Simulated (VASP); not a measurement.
VASP ran on this input.

INCAR:
```
SYSTEM = Li2S
PREC = Accurate
ENCUT = 520
EDIFF = 1E-6
NELM = 25
ALGO = VeryFast
LREAL = .FALSE.
LASPH = .TRUE.
ISMEAR = 0
SIGMA = 0.05
GGA = PE
LWAVE = .FALSE.
LCHARG = .FALSE.
ISIF = 2
HFSCREEN = 0.2
AEXX = 0.25
LHFCALC = .TRUE.
PRECFOCK = Fast
ISYM = 3
```

### KPOINTS
```
Automatic mesh
0
Gamma
2 2 2
0 0 0
```

POSCAR:
```
Li2S
1
    0.0000000000     2.9172000000     2.9172000000
    2.9172000000     0.0000000000     2.9172000000
    2.9172000000     2.9172000000     0.0000000000
Li S
2 1
Direct
  0.2500000000   0.2500000000   0.2500000000
  0.7500000000   0.7500000000   0.7500000000
  0.0000000000   0.0000000000   0.0000000000
```

POTCAR, in this order: Li_sv S (PBE.64 set). Program: vasp_std.

Output

**standard output**
```
 POSCAR found type information on POSCAR LiS
 POSCAR found :  2 types and       3 ions
 Reading from existing POTCAR
 Reading from existing POTCAR
 LDA part: xc-table for (Slater+PW92), standard interpolation
 POSCAR, INCAR and KPOINTS ok, starting setup
 WAVECAR not read
 entering main loop
       N       E                     dE             d eps       ncg     rms          rms(c)
RMM:   1    -0.247977966085E+03   -0.24798E+03   -0.56082E+03    30   0.964E+02
RMM:   2    -0.113126406095E+03    0.13485E+03   -0.56344E+02    30   0.191E+02
RMM:   3    -0.127431344958E+03   -0.14305E+02   -0.16194E+02    30   0.865E+01
RMM:   4    -0.132074304604E+03   -0.46430E+01   -0.53418E+01    30   0.607E+01
RMM:   5    -0.132323411652E+03   -0.24911E+00   -0.26307E+01    30   0.408E+01
RMM:   6    -0.132375768534E+03   -0.52357E-01   -0.56659E+01    30   0.469E+01
RMM:   7    -0.132728732931E+03   -0.35296E+00   -0.14315E+01    30   0.297E+01
RMM:   8    -0.133861186084E+03   -0.11325E+01   -0.43951E+01    30   0.425E+01
RMM:   9    -0.134123049210E+03   -0.26186E+00   -0.15210E+01   106   0.274E+01
RMM:  10    -0.134510039657E+03   -0.38699E+00   -0.89927E+00   106   0.181E+01
RMM:  11    -0.134473609907E+03    0.36430E-01   -0.28382E+00   102   0.121E+01
RMM:  12    -0.134536121846E+03   -0.62512E-01   -0.21826E+00   105   0.985E+00    0.432E+00
RMM:  13     0.485422731309E+02    0.18308E+03   -0.18717E+01   108   0.222E+01    0.959E+00
RMM:  14     0.468089540403E+02   -0.17333E+01   -0.23086E+00    89   0.105E+01    0.315E+00
RMM:  15     0.470730877609E+02    0.26413E+00   -0.18006E+00    96   0.814E+00    0.923E-01
RMM:  16     0.471133902005E+02    0.40302E-01   -0.14490E+00   100   0.713E+00    0.429E-01
RMM:  17     0.471463798515E+02    0.32990E-01   -0.13845E+00   103   0.670E+00    0.382E-01
RMM:  18     0.471453603805E+02   -0.10195E-02   -0.13196E+00   105   0.644E+00    0.321E-01
RMM:  19     0.471483206124E+02    0.29602E-02   -0.13157E+00   112   0.629E+00    0.163E-01
RMM:  20     0.471365240184E+02   -0.11797E-01   -0.12648E+00   112   0.608E+00    0.148E-01
RMM:  21     0.471397122435E+02    0.31882E-02   -0.12499E+00   116   0.605E+00    0.106E-01
RMM:  22     0.471358433223E+02   -0.38689E-02   -0.12355E+00   117   0.600E+00    0.760E-02
RMM:  23     0.471344984322E+02   -0.13449E-02   -0.12175E+00   116   0.595E+00    0.514E-02
RMM:  24     0.471344956381E+02   -0.27941E-05   -0.12071E+00   118   0.593E+00    0.367E-02
RMM:  25     0.471351633672E+02    0.66773E-03   -0.11948E+00   117   0.592E+00

 -----------------------------------------------------------------------------
|                                                                             |
|           W    W    AA    RRRRR   N    N  II  N    N   GGGG   !!!           |
|           W    W   A  A   R    R  NN   N  II  NN   N  G    G  !!!           |
|           W    W  A    A  R    R  N N  N  II  N N  N  G       !!!           |
|           W WW W  AAAAAA  RRRRR   N  N N  II  N  N N  G  GGG   !            |
|           WW  WW  A    A  R   R   N   NN  II  N   NN  G    G                |
|           W    W  A    A  R    R  N    N  II  N    N   GGGG   !!!           |
|                                                                             |
|     The electronic self-consistency was not achieved in the given           |
|     number of steps (NELM). The forces and other quantities evaluated       |
|     might not be reliable so examine the results carefully. If you find     |
|     spurious results, we suggest increasing NELM, if you were close to      |
|     convergence or switching to a different ALGO or adjusting the           |
|     density mixing parameters otherwise.                                    |
|                                                                             |
 -----------------------------------------------------------------------------

   1 F= 0.47135163E+02 E0= 0.47135163E+02  d E =-.186793E-28
```

**OUTCAR**
```
------------------------ aborting loop EDIFF was not reached (unconverged)  ----------------------------
  FORCE on cell =-STRESS in cart. coord.  units (eV):
  Direction    XX          YY          ZZ          XY          YZ          ZX
  --------------------------------------------------------------------------------------
  Total       14.9430976     14.9430976     14.9430976      0.0000000     -0.0000000      0.0000000
  in kB      482.1948915    482.1948915    482.1948915      0.0000000     -0.0000000      0.0000000
  external PRESSURE =     482.1948915 kB  Pullay stress =       0.0000000 kB
  volume of cell :       49.65
      direct lattice vectors                 reciprocal lattice vectors
     0.000000000  2.917200000  2.917200000    -0.171397230  0.171397230  0.171397230
     2.917200000  0.000000000  2.917200000     0.171397230 -0.171397230  0.171397230
     2.917200000  2.917200000  0.000000000     0.171397230  0.171397230 -0.171397230
 POSITION                                       TOTAL-FORCE (eV/Angst)
 -----------------------------------------------------------------------------------
      1.45860      1.45860      1.45860         0.000000      0.000000     -0.000000
      4.37580      4.37580      4.37580        -0.000000     -0.000000      0.000000
      0.00000      0.00000      0.00000        -0.000000     -0.000000     -0.000000
 -----------------------------------------------------------------------------------
    total drift:                               -0.020539     -0.020108     -0.013162
  FREE ENERGIE OF THE ION-ELECTRON SYSTEM (eV)
  ---------------------------------------------------
  free  energy   TOTEN  =        47.1351633672 eV

  energy  without entropy=       47.1351633672  energy(sigma->0) =       47.13516337

  exchange ACFDT corr.  =         0.00000000  see jH, gK, PRB 81, 115126
```
(Selected blocks of OUTCAR.)

Question: From input and log, find the fault in this run and mend it.

Answer: The cause: a hybrid functional was run with ALGO = VeryFast. The run did not converge; its last values are not results. Against the sound run, the energy per atom (σ→0) rises by 20.079 eV/atom; the pressure rises by 49.45 GPa; the band gap falls by 2.04 eV. To mend it, set ALGO = Normal.

The mended run (HSE06 screened hybrid, plane waves, VASP's PBE PAW potentials (set 64)) converges, and its OSZICAR ends with
```
   1 F= -.13100430E+02 E0= -.13100430E+02  d E =-.626733E-30
```

The compound is Li2S in the antifluorite structure. The cell was not relaxed at this level.
